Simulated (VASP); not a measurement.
Input:

```
CELL_PARAMETERS angstrom
      0.00000     3.12000     3.12000
      3.12000     0.00000     3.12000
      3.12000     3.12000     0.00000
ATOMIC_POSITIONS crystal
  Sr 0.00000 0.00000 0.00000
  Se 0.50000 0.50000 0.50000
```

The numbers are results of PBE GGA, VASP's PBE PAW potentials (set 64) (plane waves; VASP), not measurements. Settings: 520 eV cut-off, 7×7×7 Γ-centred mesh, Gaussian smearing of 0.050 eV, potentials Sr_sv Se.

Energy and stress use the plane-wave basis of the starting cell.

The ions, cell shape and volume are relaxed. Predict the relaxed structure.

```
CELL_PARAMETERS angstrom
      0.00000     3.15121     3.15121
      3.15121     0.00000     3.15121
      3.15121     3.15121     0.00000
ATOMIC_POSITIONS crystal
  Sr 0.00000 0.00000 0.00000
  Se 0.50000 0.50000 0.50000
```
Space group Fm-3m (225), at a tolerance of 0.03 Å.

How do energy and volume change from the first to the last step?

The energy (σ→0) changes by -3.7 meV/atom and the volume by +3.0 %, in 3 ionic steps.

The compound is SrSe in the rock salt structure. This run relaxes it. Symmetry was kept, so distortions that lower it aren't found.
